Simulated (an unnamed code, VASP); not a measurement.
# Ir12O (Ir(111)) in two plane-wave programs, part 2 of 2

One calculation is typed for both programs; each brings its own data sets and cutoff. How far apart do they land?

VASP 6.6.1 and the unnamed code.

So far: The structure; the unnamed code: single point, RPBE.

## 3. VASP: single point, RPBE

Level of this step: RPBE, no spin polarisation; plane waves and PAW (Ir, O) (VASP).

The same cell, functional, mesh and smearing now go to VASP, with its own data sets and cutoff.

Lines of VASP's logs that name or quote its potential files are left out.

File INCAR:

```
SYSTEM = Ir12O
PREC = Normal
ENCUT = 440
EDIFF = 1E-06
NELM = 120
ISMEAR = 1
SIGMA = 0.15
LREAL = Auto
ALGO = Fast
GGA = RP
NBANDS = 70
LASPH = .TRUE.
LORBIT = 11
LWAVE = .FALSE.
LCHARG = .FALSE.
KPAR = 4
IDIPOL = 3
LDIPOL = .TRUE.
DIPOL = 0.5 0.5 0.512
LVHAR = .TRUE.
LVACPOTAV = .TRUE.
NEDOS = 1500
```

File POSCAR:

```
Ir12O
1.0
    5.4979375885      0.0000000000      0.0000000000
    2.7489687943      4.7613536201      0.0000000000
    0.0000000000      0.0000000000     19.4890472432
Ir O
12 1
Selective dynamics
Direct
    0.1666666700      0.1666666700      0.3848315400  F F F
    0.6666666700      0.1666666700      0.3848315400  F F F
    0.1666666700      0.6666666700      0.3848315400  F F F
    0.6666666700      0.6666666700      0.3848315400  F F F
    0.8331910904      0.3334044498      0.4961825190  T T T
    0.3334044498      0.3334044498      0.4961825190  T T T
    0.8333333300      0.8333333300      0.4996725445  T T T
    0.3334044498      0.8331910904      0.4961825190  T T T
    0.9990304373      0.9990304373      0.6112217724  T T T
    0.5019391254      0.9990304373      0.6112217724  T T T
    0.9990304373      0.5019391254      0.6112217724  T T T
    0.5000000000      0.5000000000      0.6077815678  T T T
    0.1666666700      0.1666666700      0.6806418687  T T T
```

File KPOINTS:

```
Automatic mesh
0
Gamma
6 6 1
0 0 0
```

PAW data sets: Ir and O (PBE family, release 64).

Command:

```
> mpirun -np 4 vasp_std
```

Numbers of over 12 decimals in the logs are rounded to 6 here.

The program printed:

```text
[banner, memory and clock lines left out]
running    4 mpi-ranks, on    1 nodes
 distrk:  each k-point on    1 cores,    4 groups
 distr:  one band on    1 cores,    1 groups

 POSCAR found type information on POSCAR IrO
 POSCAR found :  2 types and      13 ions
|                                                                             |
|               ----> ADVICE to this user running VASP <----                  |
|                                                                             |
|     You enforced a specific xc type in the INCAR file but a different       |
|     [... a line on the potential file left out ...]
|     I HOPE YOU KNOW WHAT YOU ARE DOING!                                     |
|                                                                             |

 LDA part: xc-table for (Slater+PW92), standard interpolation
 POSCAR, INCAR and KPOINTS ok, starting setup
 FFT: planning ... GRIDC
 FFT: planning ... GRID_SOFT
 FFT: planning ... GRID
 WAVECAR not read
 entering main loop
       N       E                     dE             d eps       ncg     rms          rms(c)
DAV:   1     0.104611347850E+04    0.10461E+04   -0.42581E+04   980   0.123E+03
DAV:   2     0.231743193603E+02   -0.10229E+04   -0.95052E+03  1010   0.410E+02
DAV:   3    -0.968348995438E+02   -0.12001E+03   -0.11189E+03  1410   0.123E+02
DAV:   4    -0.105356332528E+03   -0.85214E+01   -0.79621E+01  1368   0.318E+01
DAV:   5    -0.105694315956E+03   -0.33798E+00   -0.32721E+00  1408   0.565E+00    0.445E+01
RMM:   6    -0.993766841742E+02    0.63176E+01   -0.19732E+01  1051   0.228E+01    0.224E+01
RMM:   7    -0.106286506168E+03   -0.69098E+01   -0.22485E+01  1135   0.186E+01    0.278E+01
RMM:   8    -0.111547407849E+03   -0.52609E+01   -0.13062E+01  1178   0.157E+01    0.354E+01
RMM:   9    -0.985989788788E+02    0.12948E+02   -0.45128E+00  1106   0.930E+00    0.940E+00
RMM:  10    -0.983504580153E+02    0.24852E+00   -0.36303E+00  1095   0.804E+00    0.746E+00
RMM:  11    -0.978881227534E+02    0.46234E+00   -0.13263E+00  1129   0.519E+00    0.520E+00
RMM:  12    -0.977000983275E+02    0.18802E+00   -0.56265E-01  1321   0.225E+00    0.191E+00
RMM:  13    -0.976846008654E+02    0.15497E-01   -0.14744E-01  1175   0.152E+00    0.149E+00
RMM:  14    -0.976648045660E+02    0.19796E-01   -0.47962E-02  1208   0.920E-01    0.734E-01
[...]
RMM:  25    -0.976641361349E+02   -0.12640E-04   -0.21529E-06   674   0.498E-03    0.639E-03
RMM:  26    -0.976641535961E+02   -0.17461E-04   -0.28723E-06   718   0.500E-03    0.427E-03
RMM:  27    -0.976641606073E+02   -0.70112E-05   -0.93180E-07   635   0.313E-03    0.181E-03
RMM:  28    -0.976641647332E+02   -0.41259E-05   -0.43901E-07   567   0.234E-03    0.132E-03
RMM:  29    -0.976641667218E+02   -0.19886E-05   -0.29366E-07   566   0.196E-03    0.940E-04
RMM:  30    -0.976641688069E+02   -0.20850E-05   -0.14997E-07   413   0.145E-03    0.103E-03
RMM:  31    -0.976641704940E+02   -0.16871E-05   -0.91147E-08   366   0.122E-03    0.906E-04
RMM:  32    -0.976641714312E+02   -0.93716E-06   -0.46901E-08   316   0.108E-03
|                                                                             |
|           W    W    AA    RRRRR   N    N  II  N    N   GGGG   !!!           |
|           W    W   A  A   R    R  NN   N  II  NN   N  G    G  !!!           |
|           W    W  A    A  R    R  N N  N  II  N N  N  G       !!!           |
|           W WW W  AAAAAA  RRRRR   N  N N  II  N  N N  G  GGG   !            |
|           WW  WW  A    A  R   R   N   NN  II  N   NN  G    G                |
|           W    W  A    A  R    R  N    N  II  N    N   GGGG   !!!           |
|                                                                             |
|     Did not find any points to average over, which means that no vacuum     |
|     field-free region was found. Please increase the size of  your cell     |
|     in the dimension of the dipole correction to obtain accurate            |
|     workfunction values.                                                    |
|                                                                             |

   1 F= -.97664171E+02 E0= -.97670203E+02  d E =0.180953E-01
```

Hardware: 4 MPI ranks of AMD EPYC 9R45 (Zen 5), shared host.

Parts of OUTCAR (step 3):

```text
ion  position               nearest neighbor table
   1  0.167  0.167  0.385-   6 2.69   5 2.69   8 2.69   2 2.75   2 2.75   4 2.75   4 2.75   3 2.75
                             3 2.75
   2  0.667  0.167  0.385-   5 2.69   6 2.69   7 2.74   1 2.75   1 2.75   3 2.75   3 2.75   4 2.75
                             4 2.75
   3  0.167  0.667  0.385-   8 2.69   6 2.69   7 2.74   4 2.75   4 2.75   2 2.75   2 2.75   1 2.75
                             1 2.75
   4  0.667  0.667  0.385-   8 2.69   5 2.69   7 2.74   3 2.75   3 2.75   1 2.75   1 2.75   2 2.75
                             2 2.75
   5  0.833  0.333  0.496-   2 2.69   4 2.69   1 2.69  12 2.69   6 2.75   8 2.75   9 2.75  11 2.75
                             7 2.75   7 2.75   6 2.75   8 2.75
   6  0.333  0.333  0.496-   2 2.69   3 2.69   1 2.69  12 2.69   5 2.75   8 2.75  11 2.75  10 2.75
                             7 2.75   7 2.75   5 2.75   8 2.75
   7  0.833  0.833  0.500-  10 2.69  11 2.69   9 2.69   4 2.74   3 2.74   2 2.74   8 2.75   8 2.75
                             6 2.75   6 2.75   5 2.75   5 2.75
   8  0.333  0.833  0.496-   3 2.69   4 2.69   1 2.69  12 2.69   5 2.75   6 2.75   9 2.75  10 2.75
                             7 2.75   7 2.75   5 2.75   6 2.75
   9  0.999  0.999  0.611-  13 2.09   7 2.69  10 2.73  11 2.73   8 2.75   5 2.75  12 2.75  12 2.75
                            10 2.76  11 2.76
  10  0.502  0.999  0.611-  13 2.09   7 2.69   9 2.73  11 2.73   6 2.75   8 2.75  12 2.75  12 2.75
                             9 2.76  11 2.76
  11  0.999  0.502  0.611-  13 2.09   7 2.69  10 2.73   9 2.73   6 2.75   5 2.75  12 2.75  12 2.75
                            10 2.76   9 2.76
  12  0.500  0.500  0.608-   5 2.69   8 2.69   6 2.69  11 2.75  11 2.75   9 2.75   9 2.75  10 2.75
                            10 2.75
  13  0.167  0.167  0.681-  10 2.09  11 2.09   9 2.09

  LATTYP: Found a hexagonal cell.
 ALAT       =     5.4979375886
 C/A-ratio  =     3.5447923752

 Subroutine GETGRP returns: Found  6 space group operations
 (whereof  2 operations were pure point group operations)

The static configuration has the point symmetry C_1h.
 The point group associated with its full space group is C_3v.

 Found      7 irreducible k-points:

   k-points           NKPTS =      7   k-points in BZ     NKDIM =      7   number of bands    NBANDS=     70

   dimension x,y,z NGX =    28 NGY =   28 NGZ =  100
   dimension x,y,z NGXF=    56 NGYF=   56 NGZF=  200

   ENCUT  =  440.0 eV  32.34 Ry    5.69 a.u.   9.40  9.40 33.33*2*pi/ulx,y,z

   NELECT =     114.0000    total number of electrons

 k-points in reciprocal lattice and weights: Automatic mesh
   0.00000000  0.00000000  0.00000000       0.028
   0.16666667  0.00000000  0.00000000       0.167
   0.33333333 -0.00000000  0.00000000       0.167
   0.50000000  0.00000000  0.00000000       0.083
   0.33333333  0.16666667  0.00000000       0.167
   0.50000000  0.16666667  0.00000000       0.333
  -0.33333333  0.33333333  0.00000000       0.056

 dipolmoment           0.000000      0.000000      0.059019 electrons x Angstroem

 average (electrostatic) potential at core
       1 -58.7512       2 -58.6987       3 -58.6987       4 -58.6987       5 -59.3691
       6 -59.3691       7 -59.0429       8 -59.3691       9 -58.9920      10 -58.9920
      11 -58.9920      12 -58.5867      13 -76.8204

 E-fermi :  -0.0590

 k-point     1 :       0.0000    0.0000    0.0000
  band No.  band energies     occupation
    ...
     46      -0.8843      2.00000
     47      -0.8842      2.00000
     48      -0.4190      2.00358
     49      -0.4190      2.00358
     50      -0.2858      2.05423
     51       0.2810     -0.00616
     52       0.2917     -0.00462
     53       0.2917     -0.00462
     54       0.3203     -0.00203
     55       0.5172     -0.00000
    ...

 k-point     2 :       0.1667    0.0000    0.0000
  band No.  band energies     occupation
    ...
     48      -0.8784      2.00000
     49      -0.5265      2.00010
     50      -0.4973      2.00029
     51      -0.2966      2.04766
     52      -0.2445      2.07087
     53       0.0518      0.05444
     54       0.1076     -0.06627
     55       0.1823     -0.04531
     56       0.2082     -0.03028
     57       0.2687     -0.00842
    ...

 k-point     3 :       0.3333   -0.0000    0.0000
  band No.  band energies     occupation
    ...
     55      -0.4389      2.00200
     56      -0.3713      2.01218
     57      -0.2875      2.05324
     58      -0.1866      2.00382
     59      -0.0713      1.13817
     60       0.0584      0.02886
     61       0.1279     -0.07078
     62       0.3524     -0.00073
     63       0.4908     -0.00000
     64       0.7089     -0.00000
    ...

  Total      -11.0677497    -11.0677497     -0.2311830     -0.0000000     -0.0000000      0.0000000
  in kB      -34.7575423    -34.7575423     -0.7260151     -0.0000000     -0.0000000      0.0000000
  external PRESSURE =     -23.4136999 kB  Pullay stress =       0.0000000 kB

  energy-cutoff  :      440.00
  volume of cell :      510.18
      direct lattice vectors                 reciprocal lattice vectors
     5.497937589  0.000000000  0.000000000     0.181886386 -0.105012154  0.000000000
     2.748968794  4.761353620  0.000000000     0.000000000  0.210024308  0.000000000
     0.000000000  0.000000000 19.489047243     0.000000000  0.000000000  0.051310872

 POSITION                                       TOTAL-FORCE (eV/Angst)
 -----------------------------------------------------------------------------------
      1.37448      0.79356      7.50000        -0.000000     -0.000000     -0.294596
      4.12345      0.79356      7.50000         0.000000      0.089785      0.075000
      2.74897      3.17424      7.50000         0.077756     -0.044893      0.075000
      5.49794      3.17424      7.50000        -0.077756     -0.044893      0.075000
      5.49735      1.58746      9.67012         0.011991     -0.006923      0.003948
      2.74956      1.58746      9.67012        -0.011991     -0.006923      0.003948
      6.87242      3.96779      9.73814        -0.000000     -0.000000      0.025939
      4.12345      3.96712      9.67012         0.000000      0.013846      0.003948
      8.23891      4.75674     11.91213        -0.001919     -0.001108      0.012398
      5.50593      4.75674     11.91213         0.001919     -0.001108      0.012398
      6.87242      2.38991     11.91213         0.000000      0.002216      0.012398
      4.12345      2.38068     11.84508        -0.000000     -0.000000     -0.021727
      1.37448      0.79356     13.26506        -0.000000     -0.000000      0.016344
 -----------------------------------------------------------------------------------
    total drift:                                0.000117      0.000067     -0.018531

  FREE ENERGIE OF THE ION-ELECTRON SYSTEM (eV)
  ---------------------------------------------------
  free  energy   TOTEN  =       -97.6641714312 eV

  energy  without entropy=      -97.6822666902  energy(sigma->0) =      -97.67020318

 vacuum level on the upper side and lower side of the slab         5.626         5.216

 total charge
# of ion       s       p       d       tot
------------------------------------------
    1        0.661   0.561   6.891   8.113
    2        0.655   0.558   6.887   8.100
    3        0.655   0.558   6.887   8.100
    4        0.655   0.558   6.887   8.100
    5        0.654   0.707   6.917   8.277
    6        0.654   0.707   6.917   8.277
    7        0.660   0.702   6.973   8.335
    8        0.654   0.707   6.917   8.277
    9        0.644   0.624   6.886   8.154
   10        0.644   0.624   6.886   8.154
   11        0.644   0.624   6.886   8.154
   12        0.649   0.544   6.951   8.143
   13        1.609   3.275   0.000   4.884
--------------------------------------------------
tot          9.436  10.746  82.886 103.068

[... 3 further parts left out ...]
```

This run has no spin polarisation, although Ir can carry a moment.

## 4. Differences

Known differences besides the PAW data sets themselves: the data sets hold 210 valence electrons in the unnamed code (default PAW (the set named soft_2) files) and 114 in VASP; the cutoff is 420 eV in the unnamed code and 440 eV in VASP (PREC = Normal, projectors in real space); the unnamed code makes its cores anew for this functional, VASP keeps those of its PBE data sets. Total energies have different zeros and are not compared.

Compared:

| quantity | unnamed code | VASP | difference |
| --- | --- | --- | --- |
| work function, lower of the two faces (eV) | 5.28 | 5.28 | 0.00 |
| work function, higher of the two faces (eV) | 5.66 | 5.68 | -0.02 |

Forces on 10 of the 13 atoms, picked by the larger force of the two programs (eV/Å; atoms numbered as in POSCAR):

| atom | unnamed code x, y, z | VASP x, y, z |
| --- | --- | --- |
| Ir1 | 0.000, 0.000, -0.254 | 0.000, 0.000, -0.295 |
| Ir2 | 0.000, 0.089, 0.113 | 0.000, 0.090, 0.075 |
| Ir3 | 0.077, -0.045, 0.113 | 0.078, -0.045, 0.075 |
| Ir4 | -0.077, -0.045, 0.113 | -0.078, -0.045, 0.075 |
| Ir7 | 0.000, 0.000, 0.036 | 0.000, 0.000, 0.026 |
| Ir9 | 0.059, 0.034, 0.002 | -0.002, -0.001, 0.012 |
| Ir10 | -0.059, 0.034, 0.002 | 0.002, -0.001, 0.012 |
| Ir11 | 0.000, -0.068, 0.002 | 0.000, 0.002, 0.012 |
| Ir12 | 0.000, 0.000, -0.036 | 0.000, 0.000, -0.022 |
| O13 | 0.000, 0.000, -0.104 | 0.000, 0.000, 0.016 |

The forces differ by 30 meV/Å r.m.s., which is 52.6 % of the r.m.s. force of 0.06 eV/Å (both taken over all components, held atoms included).

## 5. Further runs

The difference is large enough to ask for its cause, so further runs change the set-up of one program at a time, as the table lists.

| run | r.m.s. force difference (meV/Å) |
| --- | --- |
| as above | 30 |
| cores kept as stored, as VASP does | 30 |
| norm-conserving potentials (cutoff 1240 eV) | 32 |

Wall times of the further runs, in the table's order: the unnamed code 12 s and the unnamed code 68 s, on 4 threads of Arm Neoverse V2, shared host.

## 6. Summary of results

```json
{"r.m.s. force difference (single point, RPBE)": "30 meV/Å"}
```

What this shows: The r.m.s. force difference is 30 meV/Å (single point, RPBE), beyond the 12 meV/Å picked in this series as the mark of a large difference. For single point, RPBE: no further run halves the r.m.s. force difference; only the unnamed code's side was varied. 1 further run on this material is not shown. How closely two codes agree says nothing of how well the functional describes the real material.

[Lines on the potential files, build, host, timing and source positions are cut from VASP's logs without a mark.]

[Logs are printed without paths, hosts, clocks, repeated set-up lines and the standing remarks that a program may print on its own settings, such as how far it seeks lower states.]

[Hosts, paths, dates, database ids (printed as entryN), source tags and the programs' standing remarks are cut or masked in the printed files.]
